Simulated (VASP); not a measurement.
These are PBE GGA, VASP's PBE PAW potentials (set 64) (plane waves; VASP) values and carry that method's errors.

Input for VASP

**KPOINTS**
```
kpoints
0
G
  1 1 1
```

### INCAR
```
SYSTEM = Ga107As108C
PREC = Normal
ENCUT = 400
EDIFF = 1E-6
NELM = 100
ALGO = Fast
LREAL = Auto
LASPH = .TRUE.
ISMEAR = 0
SIGMA = 0.05
GGA = PE
LMAXMIX = 4
LWAVE = .FALSE.
LCHARG = .FALSE.
NELMIN = 4
ISYM = 0
ISPIN = 2
NUPDOWN = 1
MAGMOM = 216*0.0046
LORBIT = 11
LHYPERFINE = .TRUE.
```

File POSCAR:
```
Ga107As108C
1
   17.2833156318     0.0000000000     0.0000000000
    0.0000000000    17.2833156318     0.0000000000
    0.0000000000     0.0000000000    17.2833156318
Ga As C
107 108 1
Direct
  0.6665457564   0.0003455935   0.9999982700
  0.8332287826   0.1666897709   0.0000595333
  0.8332879752   0.0002239704   0.1667690135
  0.3334148689   0.9997338948   0.0000523689
  0.5000455080   0.1685350375   0.0018672550
  0.6663841677   0.3336683641   0.0006645060
  0.8314738099   0.4999713986   0.0018417524
  0.4999657434   0.9999955910   0.1667285742
  0.6663674399   0.1673487018   0.1669979210
  0.8326360023   0.3336751071   0.1670056704
  0.6666348675   0.9999661846   0.3333094952
  0.8314676709   0.1685203986   0.3332592874
  0.8332839958   0.9997518315   0.4999195665
  0.0000012316   0.0000142999   0.9999308263
  0.1665260559   0.1665203933   0.9998700455
  0.3329855376   0.3330012622   0.9995604811
  0.5000307103   0.5000112057   0.9995051556
  0.6670650262   0.6670592261   0.9995961754
  0.8335049775   0.8334840026   0.9998585508
  0.1667051740   0.9997301412   0.1667575209
  0.3330222091   0.1662688747   0.1663574954
  0.4977260981   0.3371964219   0.1705329337
  0.6627653653   0.5023680630   0.1704169188
  0.8337859154   0.6669845520   0.1662997597
  0.3333699111   0.9999879749   0.3333075941
  0.5000284441   0.1661050791   0.3333582530
  0.6627642976   0.3370443402   0.3359965329
  0.8338344199   0.4999697158   0.3333334611
  0.4999990636   0.9999946307   0.4999720118
  0.6670587245   0.1662263558   0.5004007958
  0.8337902593   0.3329752179   0.5003415268
  0.6665634769   0.9996929433   0.6666442609
  0.8334774184   0.1665560270   0.6667834248
  0.8333999436   0.0000120406   0.8333379772
  0.9997239588   0.3334204273   0.0000191660
  0.1684069150   0.5000769152   0.0017714994
  0.3337094720   0.6663165716   0.0007517794
  0.4999766999   0.8315239939   0.0017887750
  0.9997079079   0.1666740037   0.1667742895
  0.1662315772   0.3329565639   0.1663007128
  0.3370874588   0.4972813769   0.1704901134
  0.5022181523   0.6626805477   0.1704552845
  0.6670188333   0.8337323203   0.1662512544
  0.0000076709   0.9999377740   0.3333428295
  0.1685021166   0.1684924412   0.3333887585
  0.3373132081   0.3370214930   0.3309132415
  0.6628200421   0.6628312597   0.3305929740
  0.8315109231   0.8314783914   0.3334032334
  0.1666723912   0.0002530310   0.4999205713
  0.3336375573   0.1673719010   0.4996864501
  0.5022092203   0.3373322790   0.4961855782
  0.6627463839   0.4975500711   0.4961487377
  0.8326137445   0.6663069568   0.4996653678
  0.3334137604   0.0002259994   0.6666446269
  0.4999485364   0.1684727824   0.6648274759
  0.6669571726   0.3329992426   0.6670174143
  0.8314856647   0.5000319777   0.6648077614
  0.5000204821   0.9999251361   0.8333645380
  0.6665599206   0.1666858518   0.8336015713
  0.8332894161   0.3334418402   0.8336927240
  0.0002807439   0.6665727590   0.9999752761
  0.1667701730   0.8332876518   0.0000490002
  0.0000124560   0.5000123766   0.1667152068
  0.1673976299   0.6663186268   0.1670277830
  0.3336739113   0.8325665701   0.1670429930
  0.0000362354   0.3333737284   0.3333852099
  0.1662295775   0.4999614576   0.3333292882
  0.3371826960   0.6627946478   0.3357453233
  0.4999574198   0.8337163942   0.3333584083
  0.0002765716   0.1666763050   0.4999044460
  0.1674490578   0.3336253743   0.4996763754
  0.3371217980   0.5026752116   0.4962039105
  0.4978003180   0.6628072610   0.4960355175
  0.6663178879   0.8326031236   0.4996210761
  0.9999997219   0.9999989160   0.6667373200
  0.1667552059   0.1667188733   0.6666130827
  0.3336590253   0.3337130343   0.6658982157
  0.4999709180   0.5000150402   0.6671616052
  0.6663413975   0.6663163704   0.6659321085
  0.8332185648   0.8332619770   0.6665856473
  0.1665879168   0.0000054127   0.8333402481
  0.3334567962   0.1666686199   0.8330532976
  0.4999941660   0.3333909218   0.8333008933
  0.6666088138   0.5000003000   0.8333248703
  0.8332809434   0.6666052967   0.8330674514
  0.0002939708   0.8332936065   0.1667381711
  0.0000148954   0.6666148519   0.3333245176
  0.1685212325   0.8314785432   0.3333232234
  0.0000288519   0.4999642928   0.4999379861
  0.1662137123   0.6670641572   0.5003736377
  0.3329314250   0.8337136367   0.5004146290
  0.0003184711   0.3334122874   0.6666377998
  0.1684252269   0.4999359970   0.6648951519
  0.3329272384   0.6670611162   0.6670722093
  0.5000134264   0.8314706438   0.6648230865
  0.9999898997   0.1665953960   0.8333482399
  0.1667246808   0.3334123807   0.8330848637
  0.3333596848   0.4999950995   0.8333488115
  0.4999850705   0.6666236116   0.8333463311
  0.6665760692   0.8333089776   0.8330317305
  0.9997307161   0.8333016524   0.4999549101
  0.9996994378   0.6666142543   0.6666135926
  0.1664712805   0.8335045949   0.6668555200
  0.9998948074   0.5000576986   0.8332933085
  0.1667119189   0.6665922052   0.8335518878
  0.3334113231   0.8332721116   0.8335855607
  0.9999923344   0.8333976155   0.8333321291
  0.7495593572   0.0839730883   0.0836909818
  0.9160032862   0.2503606781   0.0837297049
  0.9157486982   0.0841821874   0.2504847115
  0.4166911315   0.0833828216   0.0833612830
  0.5827897130   0.2533284441   0.0866680018
  0.7466365673   0.4172098835   0.0866509873
  0.9166664697   0.5832802653   0.0833158766
  0.5833895495   0.0832992162   0.2499556764
  0.7466372652   0.2533422320   0.2505972328
  0.9167302770   0.4166173074   0.2499681540
  0.7499629847   0.0833829214   0.4166255108
  0.9166242811   0.2500002937   0.4166199682
  0.9167154196   0.0832821748   0.5832489713
  0.0832775408   0.0832946303   0.0834416833
  0.2499453273   0.2499137448   0.0832764547
  0.4167029603   0.4164813012   0.0824938758
  0.5833067831   0.5834576680   0.0824743869
  0.7500548981   0.7500787178   0.0832699772
  0.9167317828   0.9167227241   0.0834227034
  0.2500424096   0.0833684307   0.2500078250
  0.4167539540   0.2491532230   0.2499006543
  0.5713142827   0.4287142510   0.2621427237
  0.7508492045   0.5833493702   0.2497504745
  0.9166740644   0.7499749243   0.2500279617
  0.4166086462   0.0832892732   0.4167088424
  0.5832044066   0.2491672627   0.4169650559
  0.7508233750   0.4165797493   0.4168330295
  0.9167227247   0.5833753973   0.4167075077
  0.5833179012   0.0833611962   0.5832986703
  0.7500702635   0.2499212508   0.5834007236
  0.9166728115   0.4166999768   0.5833218645
  0.7499245975   0.0832799697   0.7500469236
  0.9167403392   0.2500785038   0.7500411306
  0.9166290430   0.0833544074   0.9166872260
  0.0833442989   0.4167207852   0.0833464920
  0.2532672820   0.5827385898   0.0866139926
  0.4172490579   0.7466439030   0.0866510230
  0.5833031790   0.9166037838   0.0833880578
  0.0833347238   0.2500025750   0.2500657225
  0.2491655141   0.4163790292   0.2500278540
  0.4286129517   0.5712077077   0.2620288245
  0.5832102067   0.7507741760   0.2497554161
  0.7499686376   0.9165896548   0.2500176110
  0.0842191749   0.0842101683   0.4162035283
  0.2533734323   0.2533271265   0.4161129752
  0.4286262096   0.4288515525   0.4046651684
  0.5712860847   0.5713228216   0.4045120774
  0.7466319202   0.7466515835   0.4160383668
  0.9157554332   0.9157916856   0.4162338717
  0.2503572830   0.0840048332   0.5829605574
  0.4172053509   0.2533134926   0.5799895406
  0.5833274403   0.4165989184   0.5841516942
  0.7466088946   0.5827491768   0.5799493177
  0.9160252389   0.7496266467   0.5829620318
  0.4171447991   0.0841790524   0.7491143908
  0.5832964703   0.2500174744   0.7499410684
  0.7499552876   0.4166974295   0.7499515004
  0.9157311907   0.5829322776   0.7490813651
  0.5828590863   0.0842417579   0.9175489538
  0.7496358771   0.2503628019   0.9173048358
  0.9157349386   0.4171241221   0.9175460393
  0.0839887943   0.7496045765   0.0836944347
  0.2504110713   0.9160030940   0.0837228480
  0.0833202935   0.5833634790   0.2499599743
  0.2533700540   0.7466565967   0.2506067043
  0.4166364931   0.9166601377   0.2499779969
  0.0833497561   0.4165713150   0.4167798164
  0.2491130041   0.5835432581   0.4167217884
  0.4165839461   0.7507929871   0.4167762860
  0.5833423246   0.9166715294   0.4166731773
  0.0839802840   0.2503887442   0.5829595899
  0.2532936581   0.4172935818   0.5800452119
  0.4166975751   0.5835841215   0.5841496393
  0.5827438318   0.7466887599   0.5799882162
  0.7495895659   0.9160598957   0.5829497310
  0.0833514878   0.0833607763   0.7499673429
  0.2504238296   0.2503617255   0.7493506359
  0.4166133555   0.4166441368   0.7500237630
  0.5833498201   0.5833653458   0.7500183964
  0.7495979471   0.7496583062   0.7493898646
  0.9166258961   0.9166316720   0.7499622013
  0.2500939969   0.0832887491   0.9166140691
  0.4167023014   0.2500430133   0.9167064798
  0.5833874328   0.4166219240   0.9166372025
  0.7499549786   0.5833137796   0.9167128055
  0.9167159834   0.7499065710   0.9166173278
  0.0842769589   0.9157669075   0.2504302017
  0.0833338823   0.7499956833   0.4166366526
  0.2500285627   0.9166335836   0.4166533803
  0.0833486787   0.5832891085   0.5833077992
  0.2498138372   0.7502261498   0.5835108092
  0.4166678565   0.9166131401   0.5832960448
  0.0842124520   0.4171048344   0.7491689817
  0.2500319779   0.5833148640   0.7499627212
  0.4166896963   0.7499728441   0.7499745643
  0.5828876845   0.9157417492   0.7491058415
  0.0832901801   0.2500891719   0.9166205359
  0.2500114014   0.4167055178   0.9166956539
  0.4166123928   0.5833688329   0.9166335013
  0.5833129686   0.7499587986   0.9167013606
  0.7499351887   0.9167086235   0.9166022379
  0.0832592779   0.9167389713   0.5832555414
  0.0832763466   0.7499300406   0.7500594940
  0.2500779990   0.9167387058   0.7500810490
  0.0842358572   0.5828942378   0.9174651726
  0.2504379960   0.7496263147   0.9173435702
  0.4170837831   0.9157829437   0.9175790184
  0.0833602463   0.9166376553   0.9166903135
  0.4999751603   0.4998708915   0.3332165237
```

POTCAR, in this order: Ga As C (PBE.64 set). Program: vasp_gam. Read from the step before: WAVECAR.

The resulting files:

File OSZICAR:
```
       N       E                     dE             d eps       ncg     rms          rms(c)
DAV:   1    -0.894154173390E+03   -0.89415E+03   -0.12459E-04  3036   0.232E-02    0.103E-02
RMM:   2    -0.894154146049E+03    0.27342E-04   -0.55965E-05  2436   0.589E-03    0.348E-03
RMM:   3    -0.894154144548E+03    0.15006E-05   -0.39234E-05  2441   0.348E-03    0.263E-03
RMM:   4    -0.894154144729E+03   -0.18111E-06   -0.46628E-06  2109   0.165E-03
   1 F= -.89415414E+03 E0= -.89413413E+03  d E =-.400282E-01  mag=     1.0000
```

File OUTCAR:
```
------------------------ aborting loop because EDIFF is reached ----------------------------------------
  FORCE on cell =-STRESS in cart. coord.  units (eV):
  Direction    XX          YY          ZZ          XY          YZ          ZX
  --------------------------------------------------------------------------------------
  Total       -6.7225797     -6.8118976     -6.7769959     -0.0638339      0.0531454     -0.1444891
  in kB       -2.0862452     -2.1139636     -2.1031324     -0.0198098      0.0164928     -0.0448399
  external PRESSURE =      -2.1011138 kB  Pullay stress =       0.0000000 kB
  volume of cell :     5162.75
      direct lattice vectors                 reciprocal lattice vectors
    17.283315632  0.000000000  0.000000000     0.057859269  0.000000000  0.000000000
     0.000000000 17.283315632  0.000000000     0.000000000  0.057859269  0.000000000
     0.000000000  0.000000000 17.283315632     0.000000000  0.000000000  0.057859269
 POSITION                                       TOTAL-FORCE (eV/Angst)
 -----------------------------------------------------------------------------------
     11.52012      0.00597     17.28329         0.003505     -0.020538     -0.002862
     14.40096      2.88095      0.00103        -0.008598      0.010485      0.012888
     14.40198      0.00387      2.88232         0.000642      0.014966     -0.003793
      5.76251     17.27872      0.00091         0.001421     -0.000073     -0.003749
      8.64244      2.91284      0.03227        -0.009228      0.000211      0.003882
     11.51733      5.76690      0.01148        -0.008751     -0.007848      0.006389
     14.37062      8.64116      0.03183        -0.006051      0.007151      0.009490
      8.64107     17.28324      2.88162         0.000749     -0.001811     -0.004259
     11.51704      2.89234      2.88628        -0.006077      0.006589     -0.001014
     14.39071      5.76701      2.88641        -0.005068     -0.004915     -0.001287
     11.52166     17.28273      5.76069         0.002949     -0.001309      0.000548
     14.37052      2.91259      5.75983        -0.002407      0.005466      0.008358
     14.40191     17.27903      8.64027         0.002268     -0.003611     -0.000554
      0.00002      0.00025     17.28212         0.001491      0.000393      0.008617
      2.87812      2.87802     17.28107        -0.000817     -0.002152     -0.001315
      5.75509      5.75537     17.27572         0.004182      0.001688      0.006149
      8.64219      8.64185     17.27476        -0.010760      0.002515      0.001277
     11.52910     11.52900     17.27634        -0.017321     -0.013988      0.004856
     14.40573     14.40537     17.28087        -0.004299     -0.002853      0.002397
      2.88122     17.27865      2.88212        -0.000118     -0.005530     -0.004639
      5.75573      2.87368      2.87521         0.001290     -0.003202     -0.001297
      8.60236      5.82787      2.94737         0.001549     -0.005654     -0.002912
     11.45478      8.68259      2.94537         0.000832      0.006841     -0.007954
     14.41059     11.52770      2.87421         0.001325     -0.000503     -0.001851
      5.76174     17.28311      5.76066        -0.003304     -0.001996      0.000495
      8.64215      2.87085      5.76154         0.001535      0.008050      0.003383
     11.45476      5.82524      5.80713         0.001820     -0.000935      0.003229
     14.41142      8.64113      5.76111        -0.008868      0.008891      0.003821
      8.64164     17.28322      8.64117        -0.000367     -0.001802      0.001550
     11.52899      2.87294      8.64858        -0.014456      0.006171     -0.014375
     14.41066      5.75492      8.64756        -0.001279      0.002497      0.000616
     11.52043     17.27801     11.52182         0.002996      0.007693      0.002679
     14.40525      2.87864     11.52423         0.004839     -0.006470      0.007814
     14.40391      0.00021     14.40284        -0.008069     -0.002307     -0.002407
     17.27854      5.76261      0.00033        -0.008722     -0.000110     -0.001927
      2.91063      8.64299      0.03062         0.008455     -0.008124      0.005838
      5.76761     11.51616      0.01299        -0.012199     -0.001318      0.001840
      8.64126     14.37149      0.03092         0.004267     -0.009753      0.010268
     17.27827      2.88068      2.88241        -0.003659     -0.000235     -0.001546
      2.87303      5.75459      2.87423        -0.000071      0.003772      0.008426
      5.82599      8.59467      2.94663        -0.002610      0.005149     -0.008436
      8.67999     11.45332      2.94603         0.002471      0.008765     -0.006661
     11.52830     14.40966      2.87337        -0.015023     -0.008487      0.019176
      0.00013     17.28224      5.76127         0.001225     -0.001074     -0.001464
      2.91228      2.91211      5.76206         0.010247      0.006780     -0.007828
      5.82989      5.82485      5.71928        -0.004918     -0.002623      0.004643
     11.45573     11.45592      5.71374         0.005512      0.009904      0.000742
     14.37127     14.37070      5.76231        -0.008690     -0.005552     -0.008711
      2.88065      0.00437      8.64029        -0.000286      0.009834     -0.001388
      5.76636      2.89274      8.63624         0.001456      0.001232     -0.002159
      8.67984      5.83022      8.57573         0.001873     -0.009623      0.009506
     11.45445      8.59931      8.57510         0.005671      0.002757      0.000100
     14.39033     11.51599      8.63587        -0.004260      0.009864     -0.002577
      5.76250      0.00391     11.52183        -0.001739      0.017444      0.000941
      8.64077      2.91177     11.49042         0.008509      0.008821     -0.005261
     11.52723      5.75533     11.52827         0.002783     -0.002422      0.006650
     14.37083      8.64221     11.49008        -0.012269     -0.007271     -0.006702
      8.64201     17.28202     14.40330        -0.000541     -0.000305     -0.000134
     11.52037      2.88088     14.40740         0.002294     -0.003459      0.002246
     14.40200      5.76298     14.40897         0.006083     -0.009230     -0.021528
      0.00485     11.52059     17.28289         0.004340      0.002527      0.001529
      2.88234     14.40197      0.00085         0.010531     -0.011673      0.011227
      0.00022      8.64187      2.88139        -0.000323      0.000051     -0.004099
      2.89319     11.51620      2.88679         0.003536      0.002448     -0.009931
      5.76699     14.38951      2.88706         0.001757     -0.000576     -0.012401
      0.00063      5.76180      5.76200        -0.000166     -0.004598      0.001932
      2.87300      8.64099      5.76104         0.000180      0.001824      0.001956
      5.82763     11.45529      5.80279        -0.000596      0.009268      0.004195
      8.64092     14.40938      5.76154         0.000176     -0.000322     -0.001344
      0.00478      2.88072      8.64001         0.003155      0.000859      0.001290
      2.89407      5.76615      8.63606         0.001795      0.008997      0.009119
      5.82658      8.68789      8.57605        -0.002688      0.005451      0.007975
      8.60364     11.45551      8.57314        -0.013684      0.012124      0.009843
     11.51618     14.39014      8.63511         0.002195      0.000815      0.011538
     17.28331     17.28330     11.52343        -0.003012      0.000725     -0.006671
      2.88208      2.88145     11.52128         0.007958      0.013840     -0.008350
      5.76673      5.76767     11.50893        -0.001597     -0.011971      0.000850
      8.64116      8.64192     11.53076         0.001988      0.004165     -0.007508
     11.51659     11.51616     11.50951        -0.000202      0.010355     -0.000167
     14.40078     14.40153     11.52081        -0.010619     -0.007402     -0.010612
      2.87919      0.00009     14.40288         0.007609      0.002531      0.001100
      5.76324      2.88059     14.39792        -0.002390      0.001642      0.000207
      8.64156      5.76210     14.40220         0.001145     -0.004687      0.000081
     11.52121      8.64166     14.40262         0.003514      0.000741     -0.001510
     14.40186     11.52115     14.39817         0.006054     -0.002970      0.002806
      0.00508     14.40208      2.88179         0.002515      0.008070      0.002187
      0.00026     11.52131      5.76095         0.001192      0.003368     -0.000063
      2.91261     14.37071      5.76093         0.009052     -0.006543     -0.000973
      0.00050      8.64104      8.64059         0.000031      0.000064      0.004569
      2.87272     11.52908      8.64812         0.001223     -0.004593     -0.001515
      5.75416     14.40934      8.64882         0.013164      0.000462     -0.016202
      0.00550      5.76247     11.52171        -0.005953      0.002859      0.007626
      2.91095      8.64055     11.49159         0.006596      0.010430     -0.004639
      5.75409     11.52903     11.52922         0.012101     -0.006640     -0.005987
      8.64189     14.37057     11.49035        -0.006336      0.001561     -0.011220
     17.28314      2.87932     14.40302         0.001062      0.008732     -0.001474
...
```
(Selected blocks of OUTCAR.)

At this cut-off the stress carries a Pulay error, which pulls relaxed volumes low.  The supercell is sampled at Γ alone, which is coarse: total energies, pressure and levels can be off, energies of defects by several tenths of an eV.

The cell is a supercell with a defect, built from GaAs (zinc blende): C_Ga.
